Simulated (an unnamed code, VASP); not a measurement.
## Se (zigzag Se chain): VASP beside the unnamed code

Aim: how closely do two programs agree when they are given the same cell, functional and k mesh? The structure shown is the end of the unnamed-code relaxation below.

Program: the unnamed code. Level of theory: plane waves, with VASP 6.6.1 beside it; r2SCAN. Results are calculated unless marked as measured.

### 1. Starting point

The cell holds 2 atoms: 2 Se. Cell: a = 9.000 Å, b = 7.500 Å, c = 3.998 Å, α = 90.0°, β = 90.0°, γ = 90.0°. Vacuum lies along a and b. The structure's axis is c.

Structure file:

```cif
data_structure
_symmetry_space_group_name_H-M 'P 1'
_symmetry_Int_Tables_number 1
_cell_length_a 9.0000
_cell_length_b 7.5000
_cell_length_c 3.9982
_cell_angle_alpha 90.000
_cell_angle_beta 90.000
_cell_angle_gamma 90.000
_cell_volume 269.88
loop_
_atom_site_label
_atom_site_type_symbol
_atom_site_fract_x
_atom_site_fract_y
_atom_site_fract_z
_atom_site_occupancy
Se1 Se 0.42992 0.50000 0.00000 1
Se2 Se 0.57008 0.50000 0.50000 1
```

### 2. The unnamed code: relaxation, r2SCAN

The unnamed code runs on its default PAW (the set named soft_2) files.

This run makes the geometry at which the two programs are then compared.

The input, input.yaml:

```yaml
crystal:
  lattice:
    - [9.0, 0.0, 0.0]
    - [0.0, 7.5, 0.0]
    - [0.0, 0.0, 4.0262410234]
  atoms:
    - { symbol: Se, position: [0.440533602, 0.5, 0.0], spin: 0.3 }
    - { symbol: Se, position: [0.559466398, 0.5, 0.5], spin: 0.3 }
magnetization:
  spin_polarized: true
kpoints:
  mp_grid: { grid: [1, 1, 20] }
scf:
  occupations: { method: fermi_dirac, width: 0.05 }
hamiltonian:
  xc: r2scan
relax:
  cell: { fix: [a, b, alpha, beta, gamma] }
  max_steps: 60
```

Command:

```console
$ dft run input.yaml --threads 4 --pin off --max-ram 8192MiB --backend cpu --events-out ev --progress --plain --runs-dir out
```

Numbers of over 12 decimals in the logs are rounded to 6 here.

Output:

```text
Engine: dft, aarch64-unknown-linux-gnu
Pseudopotentials: kind: paw
Pseudopotential: Se, paw, valence charge 16, recommended cutoff 500 eV (meta_gga), Se.paw
Functional definition: r2SCAN
  parameter k0 = 0.174
  parameter k1 = 0.065
  parameter a1 = 4.9479
  exchange = r2scan_x(k0 = k0, k1 = k1, a1 = a1)
  correlation = r2scan_c
Crystal: 2 atoms, lattice volume = 271.771 Å³
Basis set: ecut = 500 eV, 6929 PW (Γ), exchange–correlation on 288×240×120 points (64 copies of the dense FFT grid, shifted against one another)
Bands: 21, of which v1, the nominal top of the filled ones, is band 16 counted from 1 (15 counted from 0)
Symmetry: 8 space group operations
Space group: Pmma (ITA 51), of the structure as read, at distance tolerance 6.5e-5 Å
Magnetic group: BNS 51.289 (UNI 387), of the structure as read, at distance tolerance 6.5e-5 Å
k-points: 11 of 20
Non-local potential: Se, projectors of the file, l = 0: 2, l = 1: 2, l = 2: 3, l = 3: 1
PAW form: soft (Blöchl's): semilocal exchange-correlation on the pseudo side does not see the compensation charge
PAW frozen core: Se, regenerated for the run's functional (the file was generated under x = pbe(κ = 0.804, μ = 0.219515), c = pbe(β = 0.066725))
PAW one-centre angular grid: Se, 590 points (default); XC on 160 Gauss nodes
Initial density: superposition of atomic densities (neutral atoms: chi_scale 0, normalization atom)
Starting moments: Σ|m| = 0.6 μB on 2 of 2 sites
Initial wavefunctions: pseudopotential atomic-orbital guess
Functional: x = r2scan, c = r2scan; τ floored in thin density (d = 2e-4 eV/Å³)
iter 1 solved again at ethr=4.61e-4 eV; its pass at ethr=3.10e-3 eV (dr2=1.47e-1 eV) is discarded
SCF iter   1: F=—  HF=-10955.299124 eV  |F-HF|=—  |Δ(HF+E_count)|=         —  Δρ=1.13e-2 (↑1.13e-2 ↓1.09e-2)  dr2=1.47e-1  dr2_τ=1.73e-3  dr2_m=2.58e-1  M=0.026 μB ∫|m|=0.037 μB  β_m=0.30  ethr=4.61e-4  ⟨swp⟩=1.0  Hψ=3013  notcnv=0
preconditioner: auto → Resta (q_TF=auto, 1.910 Å⁻¹)  ε∞=1.5  [insulator: Δε(μ)=0.185 eV  Ē_g=9.428 eV  σ=0.050 eV  W_gap=0.73  n_scr=38 (ndim 8)  ℏωp=7.0 eV  f_vac=0.723  D(μ)=0.52/eV (n_scr^D=0)  ε∞_Penn≈1.5  vacuum switching on, ρ_ref=6.4e-3 e/Å³]
spin=Collinear: Resta preconditioning applied to the charge; magnetization (m = ρ↑ − ρ↓) channel mixes plain (no charge-response kernel on spin).
SCF iter   2: F=—  HF=-10955.326766 eV  |F-HF|=—  |Δ(HF+E_count)|=   2.76e-2  Δρ=8.02e-3 (↑8.02e-3 ↓7.63e-3)  dr2=7.21e-2  dr2_τ=2.56e-4  dr2_m=1.27e-1  M=0.016 μB ∫|m|=0.024 μB  β_m=0.30  ethr=4.60e-4  ⟨swp⟩=2.7  Hψ=588  notcnv=0  κ⁻¹=1.0e0(r=1)
SCF iter   3: F=—  HF=-10955.349266 eV  |F-HF|=—  |Δ(HF+E_count)|=   2.25e-2  Δρ=5.11e-3 (↑5.11e-3 ↓4.97e-3)  dr2=1.64e-3  dr2_τ=6.58e-5  dr2_m=6.27e-2  M=0.011 μB ∫|m|=0.019 μB  β_m=0.30  ethr=2.25e-4  ⟨swp⟩=2.3  Hψ=728  notcnv=0  κ⁻¹=2.9e-3(r=2)
SCF iter   4: F=—  HF=-10955.354907 eV  |F-HF|=—  |Δ(HF+E_count)|=   5.64e-3  Δρ=3.56e-3 (↑3.49e-3 ↓3.56e-3)  dr2=1.57e-4  dr2_τ=1.69e-5  dr2_m=3.09e-2  M=0.008 μB ∫|m|=0.014 μB  β_m=0.30  ethr=5.11e-6  ⟨swp⟩=2.0  Hψ=924  notcnv=0  κ⁻¹=5.3e-4(r=3)
SCF iter   5: F=—  HF=-10955.357860 eV  |F-HF|=—  |Δ(HF+E_count)|=   2.95e-3  Δρ=2.50e-3 (↑2.45e-3 ↓2.50e-3)  dr2=3.53e-5  dr2_τ=7.77e-6  dr2_m=1.52e-2  M=0.006 μB ∫|m|=0.011 μB  β_m=0.30  ethr=4.91e-7  ⟨swp⟩=2.0  Hψ=807  notcnv=0  κ⁻¹=2.0e-4(r=4)
SCF iter   6: F=—  HF=-10955.359361 eV  |F-HF|=—  |Δ(HF+E_count)|=   1.50e-3  Δρ=1.74e-3 (↑1.74e-3 ↓1.74e-3)  dr2=3.55e-6  dr2_τ=3.91e-6  dr2_m=7.52e-3  M=0.005 μB ∫|m|=0.009 μB  β_m=0.30  ethr=1.10e-7  ⟨swp⟩=2.5  Hψ=937  notcnv=0  κ⁻¹=2.4e-6(r=5)
SCF iter   7: F=—  HF=-10955.360072 eV  |F-HF|=—  |Δ(HF+E_count)|=   7.11e-4  Δρ=1.22e-3 (↑1.22e-3 ↓1.22e-3)  dr2=2.40e-7  dr2_τ=2.01e-6  dr2_m=3.71e-3  M=0.004 μB ∫|m|=0.007 μB  β_m=0.31  ethr=1.11e-8  ⟨swp⟩=2.0  Hψ=914  notcnv=0
Mixer restart at iter 7: flushing history
spin-set hold released at iteration 7 (site moments contracting): the magnetisation degrees of freedom join the quasi-Newton model from the next iteration; the mixer history was flushed
SCF iter   8: F=—  HF=-10955.360442 eV  |F-HF|=—  |Δ(HF+E_count)|=   3.69e-4  Δρ=8.42e-4 (↑8.42e-4 ↓8.39e-4)  dr2=1.11e-7  dr2_τ=1.04e-6  dr2_m=1.76e-3  M=0.003 μB ∫|m|=0.005 μB  β_m=0.38  ethr=3.13e-10  ⟨swp⟩=5.0  Hψ=1732  notcnv=0  κ⁻¹=1.0e0(r=1)
SCF iter   9: F=—  HF=-10955.360808 eV  |F-HF|=—  |Δ(HF+E_count)|=   3.66e-4  Δρ=2.85e-5 (↑2.77e-5 ↓2.85e-5)  dr2=2.53e-8  dr2_τ=1.32e-8  dr2_m=1.97e-6  M=0.000 μB ∫|m|=0.001 μB  β_m=0.52  ethr=3.13e-10  ⟨swp⟩=5.6  Hψ=1766  notcnv=0  κ⁻¹=3.9e-5(r=2)
SCF iter  10: F=—  HF=-10955.360813 eV  |F-HF|=—  |Δ(HF+E_count)|=   4.53e-6  Δρ=4.46e-6 (↑4.46e-6 ↓4.19e-6)  dr2=8.46e-9  dr2_τ=5.02e-10  dr2_m=4.50e-8  M=0.000 μB ∫|m|=0.000 μB  β_m=0.50  ethr=7.90e-11  ⟨swp⟩=5.0  Hψ=1687  notcnv=0  κ⁻¹=3.9e-6(r=3)
[...]
SCF 4 converged in 8 iterations: F = -10955.467843 eV  dr2 = 3.20e-11
relax step   4: F+E_penalty+E_count = -10955.46784251 eV  Δ(F+E_penalty+E_count) = -1.185e-4 eV  max|allowed force component| = 1.050e-2 eV/Å  Δτ_max = 0.0023 Å  P = +0.025 GPa  Ω = 269.705 Å³  energy of the carried Pulay correction = +1.625e-5 eV  fix = [a, b, alpha, beta, gamma]  reactions: a -0.010, b +0.072 GPa  (8 SCF iters, dr2 threshold 1.50e-8 eV, accepted)
[...]
relax step   5: F+E_penalty+E_count = -10955.46785720 eV  Δ(F+E_penalty+E_count) = -1.469e-5 eV  max|allowed force component| = 6.198e-3 eV/Å  Δτ_max = 0.0007 Å  P = +0.020 GPa  Ω = 269.880 Å³  energy of the carried Pulay correction = +1.488e-5 eV  fix = [a, b, alpha, beta, gamma]  reactions: a -0.007, b +0.071 GPa  (7 SCF iters, dr2 threshold 6.89e-9 eV, accepted)
[...]
relax step   6: F+E_penalty+E_count = -10955.46784180 eV  Δ(F+E_penalty+E_count) = +1.540e-5 eV  max|allowed force component| = 6.187e-3 eV/Å  Δτ_max = 0.0000 Å  P = +0.020 GPa  Ω = 269.880 Å³  fix = [a, b, alpha, beta, gamma]  reactions: a -0.007, b +0.071 GPa  stress off target by 4.64e-3 GPa on what of the cell is left free  SCF on the basis re-selected at this cell (its energy is not comparable with the rows above)  (4 SCF iters)
basis re-selected at this cell: Δ(F+E_penalty+E_count) = +1.540e-5 eV, ΔP = -0.000 GPa vs the last step (what re-selecting the basis moved, of the pressure what is left beyond the Pulay correction that the steps carried, after the strain that the cell walked since its last selection, with what the two solves' SCF thresholds leave and, on support functions, any second-order correction that the steps lacked; it is no m [...]
SCF converged after 4 iterations
Stability not checked: this state was not tested for a lower state beside it, because the mixer in use, unlike msr1, does not test its closes by its own steps (another_mixer; see scf.mixing.algorithm and scf.lower_state_search)
Magnetization: 0.0000 μB (16.0000 up, 16.0000 down)
Absolute magnetization: 0.0000 μB (∫|ρ↑−ρ↓|, with the PAW one-centre terms)
Spin contamination: 0.0000 ħ² per cell (⟨S²⟩ above its minimum at these occupations)
Per-site moments (μB) at R_I (Å): [(8.733643547107825e-9, 0.975089), (8.73364367376821e-9, 0.975089)]
Free energy (F): -10955.467842 eV
Harris-Foulkes:  -10955.467842 eV  (|F-HF|=3.64e-12)
Internal energy: -10955.458636 eV  (E = F + TS)
E sigma→0 (E₀):  -10955.463239 eV
Entropy (-TS):   -0.009206 eV (-4.603 meV/atom)
Fermi energy:    -2.653524 eV
--- Per-component energies (eV) ---
  E_band       = -1148.603745
  E_kinetic    = 233.627671
  E_local      = -10373.993004  (includes V_loc(G=0)·N_el)
  E_nonlocal   = -1187.924778
  E_hartree    = 4983.370899
  E_xc         = -193.730407
  E_vxc        = -209.148081  (∫ρ·V_xc dr)
  E_paw        = -3851.692732  (= ΣΔE_a)
  E_vpaw       = 410.485288  (= ΣTr[D̂ρ^β])
  E_aug_tail   = -0.000421  (compensation charges beyond the density's cutoff)
  E_vtau       = 11.607723  (kinetic-family band-sum trace: ∫τ·v_τ [+ j·A + Jᵃ·Aᵃ] dr)
  E_ewald      = -561.586324
  E_core_change = -3.529541  (= ΣΔE_core)
  E_smearing   = -0.009206  (= −TS)
  E_closure    = 0.000000  (closes the sum)
  Σ components = -10955.467842   (vs F -10955.467842, Δ=0.00e0)
--- Forces (eV/Å), atoms counted from 1 ---
  atom   1  Se     0.00618745    -0.00000000    -0.00000000
  atom   2  Se    -0.00618745     0.00000000     0.00000000
  max |Σ_I F_I| component: 0.00e0 eV/Å
--- Stress (GPa, compression-positive) ---
       -0.006865       0.000000       0.000000
        0.000000       0.071179       0.000000
        0.000000       0.000000      -0.004637
  P = ⅓ Tr σ = 0.0199 GPa (0.199 kbar)
--- Relaxed structure (5 steps of the walk, 5 accepted, 1 SCFs on fresh bases) ---
  F+E_penalty+E_count = -10955.46784180 eV   max|allowed force component| = 6.187e-3 eV/Å   (the final SCF, on the basis selected at the relaxed cell)
  cell:  # Å, volume = 269.8799 Å³
    - [9.0, 0.0, 0.0]
    - [0.0, 7.5, 0.0]
    - [0.0, 0.0, 3.998221]
  atoms:
    - { symbol: Se, position: [0.429917, 0.500000, 0.0] }
    - { symbol: Se, position: [0.570083, 0.500000, 0.500000] }
```

Wall time 44 s (4 threads of Arm Neoverse V1, shared host).

In the SCF lines HF is the Harris–Foulkes energy and dr2 the Hartree energy of the density residual, in eV; the loop may stop once dr2 is under the threshold and the program's other checks hold. Hψ counts applications of the Hamiltonian.

### 3. VASP: single point, r2SCAN

The same cell, functional, mesh and smearing now go to VASP, with its own data sets.

Lines of VASP's logs that name or quote its potential files are left out.

The input, INCAR:

```
SYSTEM = Se
PREC = Accurate
ENCUT = 550
EDIFF = 1E-06
NELM = 200
ISMEAR = -1
SIGMA = 0.05
LREAL = .FALSE.
ALGO = Normal
METAGGA = R2SCAN
LASPH = .TRUE.
NBANDS = 13
ISPIN = 2
MAGMOM = 0 0
LORBIT = 11
LWAVE = .FALSE.
LCHARG = .FALSE.
ISIF = 2
GGA_COMPAT = .FALSE.
LMIXTAU = .TRUE.
KPAR = 2
```

The input, POSCAR:

```
Se
1.0
    9.0000000000      0.0000000000      0.0000000000
    0.0000000000      7.5000000000      0.0000000000
    0.0000000000      0.0000000000      3.9982207426
Se
2
Direct
    0.4299171759      0.5000000000      0.0000000000
    0.5700828241      0.5000000000      0.5000000000
```

The input, KPOINTS:

```
Automatic mesh
0
Gamma
1 1 20
0 0 0
```

PAW data sets: Se (PBE family, release 64).

Command:

```console
$ mpirun -np 2 vasp_std
```

Output:

```text
[banner, memory and clock lines left out]
running    2 mpi-ranks, on    1 nodes
 distrk:  each k-point on    1 cores,    2 groups
 distr:  one band on    1 cores,    1 groups

 POSCAR found type information on POSCAR Se
 POSCAR found :  1 types and       2 ions
|                                                                             |
|               ----> ADVICE to this user running VASP <----                  |
|                                                                             |
|     You enforced a specific xc type in the INCAR file but a different       |
|     [... a line on the potential file left out ...]
|     I HOPE YOU KNOW WHAT YOU ARE DOING!                                     |
|                                                                             |

 LDA part: xc-table for (None), standard interpolation
 POSCAR, INCAR and KPOINTS ok, starting setup
 FFT: planning ... GRIDC
 FFT: planning ... GRID_SOFT
 FFT: planning ... GRID
 WAVECAR not read
 entering main loop
       N       E                     dE             d eps       ncg     rms          rms(c)
DAV:   1     0.610511325604E+02    0.61051E+02   -0.36139E+03   572   0.636E+02
DAV:   2    -0.182997961498E+02   -0.79351E+02   -0.75069E+02   873   0.111E+02
DAV:   3    -0.299059773036E+02   -0.11606E+02   -0.11464E+02   781   0.523E+01
DAV:   4    -0.301375014093E+02   -0.23152E+00   -0.23126E+00   652   0.816E+00
DAV:   5    -0.301402874439E+02   -0.27860E-02   -0.27860E-02   906   0.890E-01    0.546E+00
DAV:   6    -0.293834847211E+02    0.75680E+00   -0.18541E-01   708   0.309E+00    0.372E+00
DAV:   7    -0.260680188347E+02    0.33155E+01   -0.13301E+00   638   0.564E+00    0.143E+00
DAV:   8    -0.271955615388E+02   -0.11275E+01   -0.33527E-01   582   0.378E+00    0.419E-01
DAV:   9    -0.272546452145E+02   -0.59084E-01   -0.12707E-02   732   0.572E-01    0.466E-01
DAV:  10    -0.277440751234E+02   -0.48943E+00   -0.14839E-01   582   0.251E+00    0.130E-01
DAV:  11    -0.278122056994E+02   -0.68131E-01   -0.18881E-02   592   0.110E+00    0.156E-01
DAV:  12    -0.278299674429E+02   -0.17762E-01   -0.95441E-03   582   0.959E-01    0.111E-01
DAV:  13    -0.278407066386E+02   -0.10739E-01   -0.15305E-02   572   0.995E-01    0.442E-02
DAV:  14    -0.278373729521E+02    0.33337E-02   -0.60597E-03   572   0.687E-01    0.262E-02
[...]
DAV:  25    -0.278367542455E+02   -0.24390E-04   -0.32462E-05   577   0.591E-02    0.667E-03
DAV:  26    -0.278369213186E+02   -0.16707E-03   -0.46401E-05   572   0.591E-02    0.280E-03
DAV:  27    -0.278369281623E+02   -0.68437E-05   -0.21949E-06   572   0.135E-02    0.264E-03
DAV:  28    -0.278369205621E+02    0.76002E-05   -0.47925E-06   572   0.220E-02    0.143E-03
DAV:  29    -0.278369459095E+02   -0.25347E-04   -0.16816E-05   572   0.359E-02    0.116E-03
DAV:  30    -0.278369581329E+02   -0.12223E-04   -0.36506E-06   572   0.183E-02    0.985E-04
DAV:  31    -0.278369592558E+02   -0.11229E-05   -0.33524E-07   586   0.718E-03    0.854E-04
DAV:  32    -0.278369598178E+02   -0.56201E-06   -0.34861E-07   556   0.662E-03
   1 F= -.27836960E+02 E0= -.27832220E+02  d E =-.947945E-02  mag=     0.0000
```

(Continued in part 2 of 2.)

[Lines on the potential files, build, host, timing and source positions are cut from VASP's logs without a mark.]

[Logs are printed without paths, hosts, clocks, repeated set-up lines and the standing remarks that a program may print on its own settings, such as how far it seeks lower states.]

[Hosts, paths, dates, database ids (printed as entryN), source tags and the programs' standing remarks are cut or masked in the printed files.]

[VASP runs that did not converge can be left out without a line of their own.]
